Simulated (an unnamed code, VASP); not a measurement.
# TiS2 (1T-TiS2 monolayer) in two plane-wave programs

Wanted: the spread between two codes on one cell, functional and k mesh. Of the first pair: The structure shown is the start of the unnamed-code relaxation below; VASP solves that cell, so the two are compared at the walk's first step.

Calculated with the unnamed code; plane waves, with VASP 6.6.1 beside it; PBEsol with D3(BJ).

**1. Starting point**

The cell holds 3 atoms: 2 S and 1 Ti. Its edges and angles: a = 3.410 Å, b = 3.410 Å, c = 37.214 Å, α = 90.0°, β = 90.0°, γ = 120.0°. Vacuum lies along c.

Coordinates:

```cif
data_structure
_symmetry_space_group_name_H-M 'P 1'
_symmetry_Int_Tables_number 1
_cell_length_a 3.4100
_cell_length_b 3.4100
_cell_length_c 37.2139
_cell_angle_alpha 90.000
_cell_angle_beta 90.000
_cell_angle_gamma 120.000
_cell_volume 374.75
loop_
_atom_site_label
_atom_site_type_symbol
_atom_site_fract_x
_atom_site_fract_y
_atom_site_fract_z
_atom_site_occupancy
S1 S 0.66667 0.33333 0.45816 1
S2 S 0.33333 0.66667 0.54184 1
Ti3 Ti 0.00000 0.00000 0.50000 1
```

**2. The unnamed code: relaxation, PBEsol with D3(BJ)**

The unnamed code runs on its default PAW (the set named soft_2) files.

The two programs are compared at the cell with which this relaxation starts, whose forces are those of its first step.

input.yaml reads:

```yaml
crystal:
  lattice:
    - [3.41, 0.0, 0.0]
    - [-1.705, 2.9531466269, 0.0]
    - [0.0, 0.0, 37.2138828937]
  atoms:
    - { symbol: S, position: [0.6666666667, 0.3333333333, 0.4581623489] }
    - { symbol: Ti, position: [0.0, 0.0, 0.5] }
    - { symbol: S, position: [0.3333333333, 0.6666666667, 0.5418376511] }
  periodic: [true, true, false]
kpoints:
  mp_grid: { grid: [12, 12, 1] }
hamiltonian:
  xc: pbesol
  dispersion: d3bj
scf:
  occupations: { method: fermi_dirac, width: 0.05 }
  convergence: { dr2_threshold: 1.0e-09 }
relax:
  f_tol: 0.004
  max_steps: 90
  cell: {}
output:
  write_potential: true
  write_density: true
  volumetric_format: npy
```

Started as:

```console
> dft run input.yaml --threads 4 --pin off --max-ram 6144MiB --backend cpu --events-out ev --progress --plain --runs-dir out
```

Numbers of over 12 decimals in the logs are rounded to 6 here.

Output:

```text
Warning: relax.cell: scf.convergence.dr2_threshold = 1e-9 eV is looser than the 1.74445050681e-10 eV advised for a relaxation that steers and ends on the stress (1e-10 eV for each atom of the cell: 3, times the square of relax.cell.stress_2d_tol = 0.05 N/m over 13.1 Å (the atoms' height at the walk's start and 5 Å past either face), 3.813e-2 GPa, over a crystal's default 0.05). What an SCF threshold leaves in a stress goes as its square root, and in the free energy as the threshold itself, and one threshold admits the most on a small cell: [figures from the program's tests cut] Set scf.convergence.dr2_threshold to 1.74445050681e-10 eV or tighter. [rest of the remark cut]
Engine: dft, aarch64-unknown-linux-gnu
Pseudopotentials: kind: paw
Pseudopotential: S, paw, valence charge 6, recommended cutoff 420 eV (normal), S.paw
Pseudopotential: Ti, paw, valence charge 12, recommended cutoff 420 eV (normal), Ti.paw
Functional definition: PBEsol
  exchange = pbesol_x
  correlation = pbesol_c
Crystal: 3 atoms, lattice volume = 374.752 Å³
Basis set: ecut = 420 eV, 7349 PW (Γ), exchange–correlation on 48×48×500 points (8 copies of the dense FFT grid, shifted against one another)
Bands: 16, of which v1, the nominal top of the filled ones, is band 12 counted from 1 (11 counted from 0)
Symmetry: 12 space group operations
Space group: P-3m1 (ITA 164), of the structure as read, at distance tolerance 7.2e-5 Å
k-points: 19 of 144
Non-local potential: S, projectors of the file, l = 0: 2, l = 1: 2, l = 2: 2
Non-local potential: Ti, projectors of the file, l = 0: 3, l = 1: 2, l = 2: 3, l = 3: 1
PAW form: soft (Blöchl's): semilocal exchange-correlation on the pseudo side does not see the compensation charge
PAW frozen core: S, regenerated for the run's functional, and the local potential with it (the file was generated under x = pbe(κ = 0.804, μ = 0.219515), c = pbe(β = 0.066725))
PAW frozen core: Ti, regenerated for the run's functional, and the local potential with it (the file was generated under x = pbe(κ = 0.804, μ = 0.219515), c = pbe(β = 0.066725))
PAW one-centre angular grid: S, 110 points (default); XC on 64 Gauss nodes
PAW one-centre angular grid: Ti, 590 points (default); XC on 64 Gauss nodes
Initial density: superposition of atomic densities (neutral atoms: chi_scale 0, normalization atom), corrected by the library's trained network
Initial wavefunctions: pseudopotential atomic-orbital guess
Functional: x = pbesol(κ = 0.804, μ = 0.123457), c = pbesol(β = 0.046)
SCF iter   1: F=—  HF=-4247.988634 eV  |F-HF|=—  |Δ(HF+E_count)|=         —  Δρ=2.00e-3  dr2=2.76e-2  ethr=1.77e-3  ⟨swp⟩=12.2  Hψ=2589  notcnv=0
preconditioner: auto → LDOS  [metal: Δε(μ)=0.050 eV  Ē_g=6.542 eV  σ=0.050 eV  W_gap=0.24  n_scr=20 (ndim 8)  ℏωp=7.7 eV  f_vac=0.808  D(μ)=0.97/eV (n_scr^D=8)  β→1.0]
SCF iter   2: F=—  HF=-4247.989006 eV  |F-HF|=—  |Δ(HF+E_count)|=   3.73e-4  Δρ=1.81e-3  dr2=3.48e-2  ethr=1.15e-4  ⟨swp⟩=3.8  Hψ=940  notcnv=0
SCF iter   3: F=—  HF=-4247.985362 eV  |F-HF|=—  |Δ(HF+E_count)|=   3.64e-3  Δρ=8.45e-4  dr2=6.50e-3  ethr=1.15e-4  ⟨swp⟩=2.0  Hψ=465  notcnv=0
SCF iter   4: F=—  HF=-4247.984760 eV  |F-HF|=—  |Δ(HF+E_count)|=   6.02e-4  Δρ=1.04e-4  dr2=8.53e-5  ethr=2.71e-5  ⟨swp⟩=2.4  Hψ=431  notcnv=0
SCF iter   5: F=—  HF=-4247.984682 eV  |F-HF|=—  |Δ(HF+E_count)|=   7.83e-5  Δρ=1.86e-5  dr2=5.29e-6  ethr=3.55e-7  ⟨swp⟩=3.1  Hψ=597  notcnv=0
SCF iter   6: F=—  HF=-4247.984679 eV  |F-HF|=—  |Δ(HF+E_count)|=   3.35e-6  Δρ=8.36e-6  dr2=3.48e-7  ethr=2.20e-8  ⟨swp⟩=3.3  Hψ=588  notcnv=0
SCF iter   7: F=—  HF=-4247.984602 eV  |F-HF|=—  |Δ(HF+E_count)|=   7.68e-5  Δρ=1.65e-6  dr2=4.73e-9  ethr=1.45e-9  ⟨swp⟩=2.9  Hψ=584  notcnv=0
SCF iter   8: F=-4247.984602 eV  HF=-4247.984602 eV  |F-HF|=6.22e-9  |Δ(HF+E_count)|=   1.27e-7  Δρ=2.84e-7  dr2=1.58e-10  ethr=4.17e-12  ⟨swp⟩=12.3  Hψ=2510  notcnv=0
SCF 1 converged in 8 iterations: F = -4247.984602 eV  dr2 = 1.58e-10
  greatest PAW one-centre occupation: 0.999 electrons in one spin orbital (limit 2), on the Ti atom at site 1 (counted from 0), in its partial waves of l = 0
relax step   1: F+E_penalty+E_count = -4247.98460196 eV  Δ(F+E_penalty+E_count) = +0.000e0 eV  max|allowed force component| = 1.761e0 eV/Å  Δτ_max = 0.0000 Å  P = -6.012 N/m  Ω = 374.752 Å³  fix = [c, alpha, beta]  reactions: c -0.000 N/m  (8 SCF iters, accepted)
[...]
relax step   3: F+E_penalty+E_count = -4248.32047072 eV  Δ(F+E_penalty+E_count) = -4.291e-2 eV  max|allowed force component| = 3.818e-2 eV/Å  Δτ_max = 0.0619 Å  P = -1.002 N/m  Ω = 361.770 Å³  energy of the carried Pulay correction = +9.826e-5 eV  fix = [c, alpha, beta]  reactions: c -0.000 N/m  (9 SCF iters, accepted)
[...]
relax step   4: F+E_penalty+E_count = -4248.32562149 eV  Δ(F+E_penalty+E_count) = -5.151e-3 eV  max|allowed force component| = 3.453e-2 eV/Å  Δτ_max = 0.0118 Å  P = -0.114 N/m  Ω = 355.460 Å³  energy of the carried Pulay correction = +1.473e-4 eV  fix = [c, alpha, beta]  reactions: c -0.000 N/m  (8 SCF iters, accepted)
[...]
relax step   5: F+E_penalty+E_count = -4248.32572070 eV  Δ(F+E_penalty+E_count) = -9.922e-5 eV  max|allowed force component| = 1.108e-4 eV/Å  Δτ_max = 0.0021 Å  P = +0.001 N/m  Ω = 355.209 Å³  energy of the carried Pulay correction = +1.492e-4 eV  fix = [c, alpha, beta]  reactions: c +0.000 N/m  (6 SCF iters, accepted)
[...]
relax step   6: F+E_penalty+E_count = -4248.32556080 eV  Δ(F+E_penalty+E_count) = +1.599e-4 eV  max|allowed force component| = 3.365e-5 eV/Å  Δτ_max = 0.0000 Å  P = +0.003 N/m  Ω = 355.209 Å³  fix = [c, alpha, beta]  reactions: c +0.000 N/m  stress off target by 2.58e-3 N/m on what of the cell is left free  SCF on the basis re-selected at this cell (its energy is not comparable with the rows above)  (4 SCF iters)
basis re-selected at this cell: Δ(F+E_penalty+E_count) = +1.599e-4 eV, ΔP = +0.001 N/m vs the last step (what re-selecting the basis moved, of the pressure what is left beyond the Pulay correction that the steps carried, after the strain that the cell walked since its last selection, with what the two solves' SCF thresholds leave and, on support functions, any second-order correction that the steps lacked; it is no m [...]
SCF converged after 4 iterations
Free energy (F): -4248.325561 eV
Harris-Foulkes:  -4248.325561 eV  (|F-HF|=5.37e-11)
Internal energy: -4248.321432 eV  (E = F + TS)
E sigma→0 (E₀):  -4248.323496 eV
Entropy (-TS):   -0.004129 eV (-1.376 meV/atom)
Fermi energy:    -5.788204 eV
--- Per-component energies (eV) ---
  E_band       = -537.995891
  E_kinetic    = 486.787386
  E_local      = -44855.196476  (includes V_loc(G=0)·N_el)
  E_nonlocal   = 64.468064
  E_hartree    = 22121.104538
  E_xc         = -290.112686
  E_vxc        = -297.716800  (∫ρ·V_xc dr)
  E_paw        = -2189.681368  (= ΣΔE_a)
  E_vpaw       = -178.550052  (= ΣTr[D̂ρ^β])
  E_aug_tail   = 0.000125  (compensation charges beyond the density's cutoff)
  E_ewald      = 20414.692350
  E_disp       = -0.646648  (pairwise vdW)
  E_core_change = 0.263283  (= ΣΔE_core)
  E_smearing   = -0.004129  (= −TS)
  E_closure    = 0.000000  (closes the sum)
  Σ components = -4248.325561   (vs F -4248.325561, Δ=0.00e0)
--- Forces (eV/Å), atoms counted from 1 ---
  atom   1  S     -0.00000000     0.00000000     0.00003365
  atom   2  Ti     0.00000000     0.00000000     0.00000000
  atom   3  S     -0.00000000    -0.00000000    -0.00003365
  max |Σ_I F_I| component: 3.70e-17 eV/Å
--- 2D stress c σ (N/m, compression-positive) ---
        0.002576       0.000000       0.000000
        0.000000       0.002576       0.000000
        0.000000       0.000000       0.000000
  P = ½ c Tr σ = 0.0026 N/m
--- Band table (eV; the first three rows and the last of 19) ---
  k-point 0: bands = [... 8 lower, -8.4080, -7.3167, -5.4893, -5.4893, -5.1876, -5.1876, -4.6721, -1.8398]
  k-point 1: bands = [... 8 lower, -8.3774, -7.0600, -6.2941, -5.9682, -5.0155, -4.7266, -4.4492, -2.1660]
  k-point 2: bands = [... 8 lower, -8.3100, -7.5194, -6.7784, -6.4865, -5.1311, -4.2773, -4.1155, -2.6143]
  k-point 18: bands = [... 8 lower, -9.9311, -8.5348, -8.2233, -8.2233, -4.3573, -3.9529, -3.9529, -2.2397]
  the weakly bound empty levels are not read free of the cell's end (no_gap_told)
--- Relaxed structure (5 steps of the walk, 5 accepted, 1 SCFs on fresh bases) ---
  F+E_penalty+E_count = -4248.32556080 eV   max|allowed force component| = 3.365e-5 eV/Å   (the final SCF, on the basis selected at the relaxed cell)
  cell:  # Å, volume = 355.2089 Å³
    - [3.319893, 0, 0]
    - [-1.659947, 2.875112, 0]
    - [0, 0, 37.2138828937]
  atoms:
    - { symbol: S, position: [0.666667, 0.333333, 0.461494] }
    - { symbol: Ti, position: [0, 0, 0.5] }
    - { symbol: S, position: [0.333333, 0.666667, 0.538506] }
```

Wall time 12 s (4 threads of Arm Neoverse V2, shared host); peak memory 0.66 GiB.

**3. VASP: single point, PBEsol with D3(BJ), start cell, pair 1**

The same cell, functional, mesh and smearing now go to VASP, with its own data sets.

Lines of VASP's logs that name or quote its potential files are left out.

INCAR reads:

```
SYSTEM = TiS2
PREC = Accurate
ENCUT = 400
EDIFF = 1E-06
NELM = 120
ISMEAR = -1
SIGMA = 0.05
LREAL = .FALSE.
ALGO = Normal
GGA = PS
IVDW = 12
NBANDS = 18
LASPH = .TRUE.
LORBIT = 11
LWAVE = .FALSE.
LCHARG = .FALSE.
ISIF = 2
LDIPOL = .TRUE.
IDIPOL = 3
DIPOL = 0.5 0.5 0.5
LVHAR = .TRUE.
GGA_COMPAT = .FALSE.
NELMDL = -8
```

POSCAR reads:

```
TiS2
1.0
    3.4100000000      0.0000000000      0.0000000000
   -1.7050000000      2.9531470000      0.0000000000
    0.0000000000      0.0000000000     37.2138830000
S Ti
2 1
Direct
    0.6666666102      0.3333332205      0.4581623476
    0.3333332205      0.6666664409      0.5418376524
    0.0000000000      0.0000000000      0.4999999866
```

KPOINTS reads:

```
Automatic mesh
0
Gamma
12 12 1
0 0 0
```

The projector-augmented-wave data sets are S and Ti_sv (PBE family, release 64).

Started as:

```console
> mpirun -np 1 vasp_std
```

Output:

```text
[banner, memory and clock lines left out]
running    1 mpi-ranks, on    1 nodes
 distrk:  each k-point on    1 cores,    1 groups
 distr:  one band on    1 cores,    1 groups

 POSCAR found type information on POSCAR S Ti
 POSCAR found :  2 types and       3 ions
|                                                                             |
|               ----> ADVICE to this user running VASP <----                  |
|                                                                             |
|     You enforced a specific xc type in the INCAR file but a different       |
|     [... a line on the potential file left out ...]
|     I HOPE YOU KNOW WHAT YOU ARE DOING!                                     |
|                                                                             |

 LDA part: xc-table for (Slater+PW92), standard interpolation
 POSCAR, INCAR and KPOINTS ok, starting setup
 FFT: planning ... GRIDC
 FFT: planning ... GRID_SOFT
 FFT: planning ... GRID
 WAVECAR not read
 entering main loop
       N       E                     dE             d eps       ncg     rms          rms(c)
DAV:   1     0.157076810960E+03    0.15708E+03   -0.94614E+03   852   0.798E+02
DAV:   2     0.955091605106E+00   -0.15612E+03   -0.15132E+03   956   0.222E+02
DAV:   3    -0.238212687464E+02   -0.24776E+02   -0.24553E+02  1200   0.819E+01
DAV:   4    -0.248133865812E+02   -0.99212E+00   -0.99044E+00   950   0.161E+01
DAV:   5    -0.248932061436E+02   -0.79820E-01   -0.79797E-01  1062   0.345E+00
DAV:   6    -0.248939619196E+02   -0.75578E-03   -0.75570E-03  1004   0.452E-01
DAV:   7    -0.248939957503E+02   -0.33831E-04   -0.33830E-04  1022   0.734E-02
DAV:   8    -0.248939960775E+02   -0.32718E-06   -0.32709E-06  1016   0.867E-03    0.136E+01
DAV:   9    -0.224858189144E+02    0.24082E+01   -0.38065E+01   802   0.469E+01    0.130E+01
DAV:  10    -0.214266393810E+02    0.10592E+01   -0.30233E+01   894   0.378E+01    0.631E+00
DAV:  11    -0.208230075490E+02    0.60363E+00   -0.45863E+00   744   0.170E+01    0.251E+00
DAV:  12    -0.208247497434E+02   -0.17422E-02   -0.14948E-01   822   0.279E+00    0.192E+00
DAV:  13    -0.207777644565E+02    0.46985E-01   -0.26246E-01   828   0.358E+00    0.596E-01
DAV:  14    -0.207831549781E+02   -0.53905E-02   -0.44346E-02   780   0.157E+00    0.656E-01
[...]
DAV:  22    -0.207764776985E+02   -0.23876E-04   -0.17403E-05   856   0.338E-02    0.625E-03
DAV:  23    -0.207765123022E+02   -0.34604E-04   -0.44964E-06   780   0.112E-02    0.310E-03
DAV:  24    -0.207765227398E+02   -0.10438E-04   -0.32079E-07   606   0.414E-03    0.150E-03
DAV:  25    -0.207765390402E+02   -0.16300E-04   -0.70281E-07   570   0.480E-03    0.184E-03
DAV:  26    -0.207765462584E+02   -0.72182E-05   -0.33838E-07   564   0.356E-03    0.508E-04
DAV:  27    -0.207765500347E+02   -0.37763E-05   -0.18985E-07   584   0.206E-03    0.511E-04
DAV:  28    -0.207765512239E+02   -0.11892E-05   -0.26105E-08   452   0.885E-04    0.193E-04
DAV:  29    -0.207765517427E+02   -0.51883E-06   -0.15473E-08   464   0.467E-04
   1 F= -.21377969E+02 E0= -.21374506E+02  d E =-.692525E-02
```

[end of part 1 of 2]

[Lines on the potential files, build, host, timing and source positions are cut from VASP's logs without a mark.]

[Logs are printed without paths, hosts, clocks, repeated set-up lines and the standing remarks that a program may print on its own settings, such as how far it seeks lower states.]

[Hosts, paths, dates, database ids (printed as entryN), source tags and the programs' standing remarks are cut or masked in the printed files.]

[VASP runs that did not converge can be left out without a line of their own.]
